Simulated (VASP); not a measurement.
Computed with PBE GGA, VASP's PBE PAW potentials (set 64) (plane waves; VASP 6.6.1).

Input for VASP

### KPOINTS
```
Regular mesh
0
gamma
11 7 1
```

**POSCAR**
```
Co(100) slab
1
    2.4922663286     0.0000000000     0.0000000000
    0.0000000000     4.0282941841     0.0000000000
    0.0000000000     0.0000000000    25.6858518331
Co
10
Direct
  0.5000000000   0.5000000000   0.3448566558
  0.0000000000   0.0000000000   0.3207671740
  0.0000000000   0.5000000000   0.4295190217
  0.5000000000   0.0000000000   0.4016335631
  0.5000000000   0.5000000000   0.5136209313
  0.0000000000   0.0000000000   0.4863790687
  0.0000000000   0.5000000000   0.5983664369
  0.5000000000   0.0000000000   0.5704809783
  0.5000000000   0.5000000000   0.6792328260
  0.0000000000   0.0000000000   0.6551433442
```

### INCAR
```
ALGO=Normal
DIPOL=0.5 0.5 0.5
EDIFF=1E-5
EDIFFG=-0.03
ENCUT=400
GGA=PE
IBRION=2
IDIPOL=3
ISIF=2
ISMEAR=1
ISPIN=2
LASPH=T
LCHARG=F
LDIPOL=T
LMAXMIX=4
LORBIT=10
LREAL=F
LWAVE=T
MAGMOM=1.8 1.8 1.8 1.8 1.8 1.8 1.8 1.8 1.8 1.8
NELM=100
NELMIN=4
NSW=120
PREC=Normal
SIGMA=0.1
SYSTEM=Co(100) slab
```

POTCAR, in this order: Co (PBE.64 set). Program: vasp_std.

Output

OSZICAR:
```
       N       E                     dE             d eps       ncg     rms          rms(c)
DAV:   1     0.646080239359E+03    0.64608E+03   -0.34157E+04  6056   0.130E+03
DAV:   2    -0.245288174109E+02   -0.67061E+03   -0.63148E+03  6048   0.321E+02
DAV:   3    -0.764392525998E+02   -0.51910E+02   -0.47263E+02  6503   0.128E+02
DAV:   4    -0.776319698569E+02   -0.11927E+01   -0.11814E+01  6446   0.221E+01
DAV:   5    -0.776626351520E+02   -0.30665E-01   -0.30663E-01  8831   0.229E+00    0.326E+01
DAV:   6    -0.945968777954E+02   -0.16934E+02   -0.13092E+02  6841   0.152E+02    0.618E+01
DAV:   7    -0.903832720561E+02    0.42136E+01   -0.90990E+01  7060   0.150E+02    0.604E+01
DAV:   8    -0.751625021547E+02    0.15221E+02   -0.48226E+01  8153   0.943E+01    0.383E+01
DAV:   9    -0.711636032863E+02    0.39989E+01   -0.40915E+01  8065   0.990E+01    0.396E+01
DAV:  10    -0.742210067157E+02   -0.30574E+01   -0.48973E+01  7567   0.861E+01    0.390E+01
DAV:  11    -0.667747820873E+02    0.74462E+01   -0.13939E+01  7051   0.587E+01    0.228E+01
DAV:  12    -0.664455395462E+02    0.32924E+00   -0.59420E+00  7800   0.434E+01    0.215E+01
DAV:  13    -0.657021399190E+02    0.74340E+00   -0.28983E+00  6969   0.293E+01    0.103E+01
DAV:  14    -0.660264925084E+02   -0.32435E+00   -0.93927E-01  6685   0.116E+01    0.807E+00
DAV:  15    -0.665706095205E+02   -0.54412E+00   -0.68739E-01  6435   0.102E+01    0.729E+00
DAV:  16    -0.672079074146E+02   -0.63730E+00   -0.91367E-01  6476   0.102E+01    0.668E+00
DAV:  17    -0.673844851884E+02   -0.17658E+00   -0.63084E-01  6554   0.931E+00    0.524E+00
DAV:  18    -0.674088043099E+02   -0.24319E-01   -0.22651E-01  8172   0.701E+00    0.357E+00
DAV:  19    -0.674392292030E+02   -0.30425E-01   -0.95714E-02  6938   0.425E+00    0.178E+00
DAV:  20    -0.674738753034E+02   -0.34646E-01   -0.28107E-02  7009   0.128E+00    0.111E+00
DAV:  21    -0.674980341419E+02   -0.24159E-01   -0.10538E-02  6624   0.678E-01    0.715E-01
DAV:  22    -0.675166046950E+02   -0.18571E-01   -0.84766E-03  7134   0.808E-01    0.357E-01
DAV:  23    -0.675235151519E+02   -0.69105E-02   -0.41063E-03  6451   0.403E-01    0.345E-01
DAV:  24    -0.675260913337E+02   -0.25762E-02   -0.13336E-03  7342   0.420E-01    0.247E-01
DAV:  25    -0.675270966904E+02   -0.10054E-02   -0.13897E-03  6785   0.261E-01    0.218E-01
DAV:  26    -0.675263885676E+02    0.70812E-03   -0.31138E-04  6526   0.211E-01    0.147E-01
DAV:  27    -0.675269782339E+02   -0.58967E-03   -0.87640E-05  6823   0.130E-01    0.102E-01
DAV:  28    -0.675279968444E+02   -0.10186E-02   -0.33961E-05  4424   0.626E-02    0.817E-02
DAV:  29    -0.675287884710E+02   -0.79163E-03   -0.19353E-05  4218   0.481E-02    0.603E-02
DAV:  30    -0.675297829265E+02   -0.99446E-03   -0.19334E-05  4058   0.492E-02    0.401E-02
DAV:  31    -0.675306721070E+02   -0.88918E-03   -0.19061E-05  4582   0.338E-02    0.299E-02
DAV:  32    -0.675313677118E+02   -0.69560E-03   -0.16432E-05  4441   0.391E-02    0.252E-02
DAV:  33    -0.675315650986E+02   -0.19739E-03   -0.55056E-06  4223   0.203E-02    0.161E-02
DAV:  34    -0.675316553341E+02   -0.90236E-04   -0.90091E-06  4415   0.112E-02    0.111E-02
DAV:  35    -0.675316537636E+02    0.15705E-05   -0.14312E-06  3963   0.103E-02
   1 F= -.67531654E+02 E0= -.67532079E+02  d E =-.675317E+02  mag=    16.7630
```

**OUTCAR**
```
------------------------ aborting loop because EDIFF is reached ----------------------------------------
  FORCE on cell =-STRESS in cart. coord.  units (eV):
  Direction    XX          YY          ZZ          XY          YZ          ZX
  --------------------------------------------------------------------------------------
  Total       -3.6163912     -2.7165093     -0.8201580      0.0000000      0.0000000      0.0000000
  in kB      -22.4686190    -16.8776577     -5.0956374      0.0000000      0.0000000      0.0000000
  external PRESSURE =     -14.8139713 kB  Pullay stress =       0.0000000 kB
  volume of cell :      257.88
      direct lattice vectors                 reciprocal lattice vectors
     2.492266329  0.000000000  0.000000000     0.401241227  0.000000000  0.000000000
     0.000000000  4.028294184  0.000000000     0.000000000  0.248244034  0.000000000
     0.000000000  0.000000000 25.685851833     0.000000000  0.000000000  0.038931938
 POSITION                                       TOTAL-FORCE (eV/Angst)
 -----------------------------------------------------------------------------------
      1.24613      2.01415      8.85794         0.000000      0.000000      0.029004
      0.00000      0.00000      8.23918         0.000000      0.000000      0.013284
      0.00000      2.01415     11.03256         0.000000      0.000000      0.012579
      1.24613      0.00000     10.31630         0.000000      0.000000      0.005302
      1.24613      2.01415     13.19279         0.000000      0.000000      0.028415
      0.00000      0.00000     12.49306         0.000000      0.000000     -0.028415
      0.00000      2.01415     15.36955         0.000000      0.000000     -0.005302
      1.24613      0.00000     14.65329         0.000000      0.000000     -0.012579
      1.24613      2.01415     17.44667         0.000000      0.000000     -0.013284
      0.00000      0.00000     16.82791         0.000000      0.000000     -0.029004
 -----------------------------------------------------------------------------------
    total drift:                                0.000000     -0.000000      0.000000
  FREE ENERGIE OF THE ION-ELECTRON SYSTEM (eV)
  ---------------------------------------------------
  free  energy   TOTEN  =       -67.5316537636 eV

  energy  without entropy=      -67.5329284890  energy(sigma->0) =      -67.53207867

 total charge

# of ion       s       p       d       tot
------------------------------------------
    1        0.489   0.456   7.237   8.183
    2        0.489   0.383   7.236   8.107
    3        0.485   0.516   7.261   8.262
    4        0.492   0.528   7.265   8.285
    5        0.488   0.520   7.258   8.266
    6        0.488   0.520   7.258   8.266
    7        0.492   0.528   7.265   8.285
    8        0.485   0.516   7.261   8.262
    9        0.489   0.383   7.236   8.107
   10        0.489   0.456   7.237   8.183
--------------------------------------------------
tot          4.887   4.804  72.514  82.205

 magnetization (x)

# of ion       s       p       d       tot
------------------------------------------
    1       -0.013  -0.046   1.757   1.698
    2       -0.004  -0.033   1.842   1.805
    3       -0.013  -0.055   1.721   1.653
    4       -0.015  -0.053   1.730   1.662
    5       -0.014  -0.053   1.697   1.630
    6       -0.014  -0.053   1.697   1.630
    7       -0.015  -0.053   1.730   1.662
    8       -0.013  -0.055   1.721   1.653
    9       -0.004  -0.033   1.842   1.805
   10       -0.013  -0.046   1.757   1.698
--------------------------------------------------
tot         -0.119  -0.480  17.495  16.897

 reached required accuracy - stopping structural energy minimisation
```
(Selected blocks of OUTCAR.)

The cell is a thin slab with vacuum, built from Co (hcp): (100) face.
